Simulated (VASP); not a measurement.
**GaF under changes of volume**

One of the cells (17.455 Å³/atom); the others are scaled copies at fixed shape and fractional positions:

```xyz
2
Lattice="0.0000 2.5940 2.5940 2.5940 0.0000 2.5940 2.5940 2.5940 0.0000" Properties=species:S:1:pos:R:3 pbc="T T T"
Ga    1.2970    1.2970    1.2970
F     0.0000    0.0000    0.0000
```

The cell was built by a generator and needn't be a form met in nature.

| Property | Result |
| --- | --- |
| Program | VASP 6.6.1 |
| Functional | r2SCAN |
| Potentials or basis | VASP PAW PBE potentials, release 64 (Ga_d, F) |
| Cutoff | 520 eV |
| k mesh | 9 × 9 × 9 |
| Occupations | fermi-dirac, width 0.05 eV |
| Spin | no spin polarisation |

```csv
volume (Å³/atom),energy over the lowest point (meV/atom),pressure (GPa),gap on the mesh (eV)
16.086,163.82,17.6,0.78
16.428,?,?,?
16.771,95.66,14.0,1.03
17.455,41.78,10.9,1.27
17.797,19.51,9.5,1.38
18.140,0.00,8.3,1.48
```

Task: What does the run at 16.428 Å³/atom give?

Result: Energy over the lowest point 127.81 meV/atom; pressure 15.7 GPa; gap on the mesh 0.91 eV.

Worked out: A Birch-Murnaghan fit of order 3 (a polynomial in V^(-2/3)) to the other rows has no minimum within the range. It gives 127.87 meV/atom at 16.428 Å³/atom, against the run's 127.81, and -dE/dV = 15.9 GPa, against 15.7. A straight line through the other rows of the gap, of slope 5.86 eV per unit of ln V (its deformation potential), gives 0.91 eV, against the run's 0.91.

Energies are extrapolated to zero smearing.

Caveats: the PAW data sets were made with another functional, which shifts forces and pressure a little; an odd mesh through Γ misses points on the zone boundary, where band edges often lie. Spin-orbit coupling on Ga is left out.

Timing: 6 timed runs behind this (r2SCAN equation of state; inputs of 2 atoms) needed 68 s to 2.8 min of wall time each (median 2.2 min), on one MPI rank of Intel Xeon Platinum 8488C (Sapphire Rapids). Launch command: `mpirun -np 1 vasp_std > vasp.out`. The hosts were shared with other jobs, which can slow a run.
